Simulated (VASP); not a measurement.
Calculation: modified Becke-Johnson potential (mBJ), VASP's PBE PAW potentials (set 64) (plane waves; VASP).

The input files of a VASP run:

**KPOINTS**
```
Automatic mesh
0
Gamma
4 6 6
0 0 0
```

### POSCAR
```
GaP
5.4727350
  0.9999999570   0.0000000000   0.0000000000
  0.0000000000   0.7029412510   0.0000000000
  0.0000000000   0.0000000000   0.7007977271
Ga P
2 2
Direct
  0.9997507960   0.0000000000   0.0000000000
  0.4997507960   0.5000000000   0.5000000000
  0.2502492040   0.0000000000   0.5000000000
  0.7502492040   0.5000000000   0.0000000000
```

**KPOINTS_OPT**
```
k-points along high-symmetry lines
15
Line-mode
Reciprocal
  0.000000   0.000000   0.000000 ! GAMMA
  0.500000   0.500000   0.000000 ! S

  0.000000   0.000000   0.000000 ! GAMMA
  0.000000   0.000000   0.500000 ! Z

  0.000000   0.000000   0.000000 ! GAMMA
  0.500000   0.000000   0.000000 ! X

  0.000000   0.000000   0.000000 ! GAMMA
  0.000000   0.500000   0.000000 ! Y

  0.000000   0.000000   0.000000 ! GAMMA
  0.500000   0.000000   0.500000 ! U

  0.000000   0.000000   0.000000 ! GAMMA
  0.000000   0.500000   0.500000 ! T

  0.500000   0.500000   0.000000 ! S
  0.500000   0.500000   0.500000 ! R

  0.000000   0.000000   0.500000 ! Z
  0.500000   0.500000   0.500000 ! R
```

**INCAR**
```
SYSTEM = GaP
PREC = Accurate; ENCUT = 400; LREAL = .False.
LASPH = .True.
EDIFF = 1E-6; NELM = 200; ALGO = Normal
LMAXMIX = 4; LMIXTAU = .True.
ISMEAR = 0; SIGMA = 0.05
METAGGA = MBJ
ISIF = 0
LWAVE = .False.; LCHARG = .False.; LORBIT = 11
```

POTCAR, in this order: Ga_d P (PBE.64 set). Program: vasp_std. Read from the step before: WAVECAR.

What VASP printed:

**OSZICAR**
```
       N       E                     dE             d eps       ncg     rms          rms(c)
DAV:   1     0.260935890954E+03    0.26094E+03   -0.47852E+00  2766   0.315E+01    0.195E+00
DAV:   2     0.260783139522E+03   -0.15275E+00   -0.29275E+00  2366   0.141E+01    0.465E+00
DAV:   3     0.260927902533E+03    0.14476E+00   -0.14834E-01  2466   0.360E+00    0.416E+00
DAV:   4     0.262093655876E+03    0.11658E+01   -0.16664E-01  2920   0.453E+00    0.242E+00
DAV:   5     0.262580200095E+03    0.48654E+00   -0.13063E-01  2136   0.272E+00    0.152E+00
DAV:   6     0.262954152525E+03    0.37395E+00   -0.34292E-02  2160   0.119E+00    0.750E-01
DAV:   7     0.263140462872E+03    0.18631E+00   -0.70436E-03  2440   0.672E-01    0.288E-01
DAV:   8     0.263126500494E+03   -0.13962E-01   -0.49305E-03  2172   0.499E-01    0.170E-01
DAV:   9     0.263011208538E+03   -0.11529E+00   -0.31513E-03  2252   0.526E-01    0.490E-02
DAV:  10     0.263014079356E+03    0.28708E-02   -0.15288E-04  2404   0.880E-02    0.525E-02
DAV:  11     0.263018617814E+03    0.45385E-02   -0.10845E-05  2064   0.224E-02    0.529E-02
DAV:  12     0.263018689305E+03    0.71491E-04   -0.71911E-07  1516   0.671E-03    0.535E-02
DAV:  13     0.263000462446E+03   -0.18227E-01   -0.59196E-05  3012   0.118E-01    0.105E-01
DAV:  14     0.262985775239E+03   -0.14687E-01   -0.27130E-04  2898   0.253E-01    0.251E-01
DAV:  15     0.262995722648E+03    0.99474E-02   -0.12233E-04  2654   0.139E-01    0.112E-01
DAV:  16     0.262995907142E+03    0.18449E-03   -0.42511E-05  2140   0.348E-02    0.424E-02
DAV:  17     0.262995818905E+03   -0.88238E-04   -0.45387E-06  1848   0.169E-02    0.306E-02
DAV:  18     0.262997426934E+03    0.16080E-02   -0.46469E-06  1854   0.207E-02    0.858E-03
DAV:  19     0.262995172339E+03   -0.22546E-02   -0.94725E-07  1430   0.804E-03    0.836E-03
DAV:  20     0.262995531051E+03    0.35871E-03   -0.10593E-06  1176   0.833E-03    0.233E-03
DAV:  21     0.262995447649E+03   -0.83403E-04   -0.33085E-07  1158   0.639E-03    0.122E-03
DAV:  22     0.262995459596E+03    0.11947E-04   -0.13228E-07  1116   0.339E-03    0.157E-03
DAV:  23     0.262995266076E+03   -0.19352E-03   -0.41096E-08  1110   0.210E-03    0.716E-04
DAV:  24     0.262995341275E+03    0.75199E-04   -0.28513E-08  1122   0.167E-03    0.828E-04
DAV:  25     0.262995238397E+03   -0.10288E-03   -0.82982E-09  1098   0.918E-04    0.196E-04
DAV:  26     0.262995309222E+03    0.70825E-04   -0.51915E-09  1128   0.674E-04    0.286E-04
DAV:  27     0.262995351313E+03    0.42091E-04   -0.19490E-09  1104   0.365E-04    0.197E-04
DAV:  28     0.262995379918E+03    0.28605E-04   -0.60089E-10  1110   0.210E-04    0.822E-05
DAV:  29     0.262995402437E+03    0.22520E-04   -0.38287E-10  1092   0.204E-04    0.643E-05
DAV:  30     0.262995380436E+03   -0.22001E-04   -0.21889E-10  1092   0.132E-04    0.200E-05
DAV:  31     0.262995382103E+03    0.16667E-05   -0.84740E-11  1092   0.888E-05    0.188E-05
DAV:  32     0.262995377956E+03   -0.41469E-05   -0.47143E-11  1080   0.711E-05    0.425E-05
DAV:  33     0.262995382646E+03    0.46903E-05   -0.30203E-11  1086   0.450E-05    0.309E-05
DAV:  34     0.262995383316E+03    0.66997E-06   -0.18710E-11  1080   0.332E-05
   1 F= 0.26299538E+03 E0= 0.26299538E+03  d E =-.130444E-11
       N       E                     dE             ncg
       N       E                     dE             ncg
       N       E                     dE             ncg
```

File OUTCAR:
```
------------------------ aborting loop because EDIFF is reached ----------------------------------------
  volume of cell :       80.75
      direct lattice vectors                 reciprocal lattice vectors
     5.472734765  0.000000000  0.000000000     0.182724002  0.000000000  0.000000000
     0.000000000  3.847011187  0.000000000     0.000000000  0.259942057  0.000000000
     0.000000000  0.000000000  3.835280249     0.000000000  0.000000000  0.260737139
  FREE ENERGIE OF THE ION-ELECTRON SYSTEM (eV)
  ---------------------------------------------------
  free  energy   TOTEN  =       262.9953833161 eV

  energy  without entropy=      262.9953833161  energy(sigma->0) =      262.99538332

     CMBJ =    1.0000

     CMBJA=   -0.0120

     CMBJB=    1.0230

     CMBJE=    0.5000

    CMBJ =    1.2190

 total charge

# of ion       s       p       d       tot
------------------------------------------
    1        0.742   0.713  10.023  11.479
    2        0.742   0.713  10.023  11.479
    3        0.992   1.585   0.000   2.577
    4        0.992   1.585   0.000   2.577
--------------------------------------------------
tot          3.468   4.595  20.047  28.110
```
(Selected blocks of OUTCAR.)

File OUTCAR:
```
 val. band max:        4.5690270765   @ k =   0.0000   0.0000   0.0000

 cond. band min:       6.9479509683   @ k =   0.0000   0.5000   0.5000


 Fermi energy:         4.7860128027

 k-point     1 :       0.0000    0.0000    0.0000
  band No.  band energies     occupation
      1     -10.2030      2.00000
      2     -10.0872      2.00000
      3     -10.0871      2.00000
      4     -10.0866      2.00000
      5     -10.0254      2.00000
      6     -10.0244      2.00000
      7      -9.9718      2.00000
      8      -9.9415      2.00000
      9      -9.9413      2.00000
     10      -9.9220      2.00000
     11      -7.7278      2.00000
     12      -4.8800      2.00000
     13      -1.8507      2.00000
     14       2.0183      2.00000
     15       2.0569      2.00000
     16       4.5108      2.00000
     17       4.5411      2.00000
     18       4.5690      2.00000
     19       6.9977      0.00000
     20       7.2440      0.00000
     21       7.5132      0.00000
     22       9.1295      0.00000

 k-point     2 :       0.2500    0.0000    0.0000
  band No.  band energies     occupation
      1     -10.1893      2.00000
      2     -10.1089      2.00000
      3     -10.0784      2.00000
      4     -10.0779      2.00000
      5     -10.0348      2.00000
      6     -10.0338      2.00000
      7      -9.9667      2.00000
      8      -9.9448      2.00000
      9      -9.9387      2.00000
     10      -9.9249      2.00000
     11      -7.4639      2.00000
     12      -5.6279      2.00000
     13      -0.8005      2.00000
     14       2.2729      2.00000
     15       2.3109      2.00000
     16       3.2158      2.00000
     17       3.9643      2.00000
     18       3.9959      2.00000
     19       7.0152      0.00000
     20       7.9002      0.00000
     21       8.3783      0.00000
     22       8.8655      0.00000

 k-point     3 :       0.5000    0.0000    0.0000
  band No.  band energies     occupation
      1     -10.1529      2.00000
...
```

mBJ is a potential without an energy functional, so only the levels count.

The compound is GaP in the zinc blende structure. This is a bulk cell under a small strain, without a surface: its edges depart from the ratio √2 : 1 : 1 of the cubic crystal. The conduction band minimum printed above is the lowest on the k-mesh only. On the line from GAMMA to T the band falls lower, to 6.8975 eV, which makes the gap 2.33 eV.
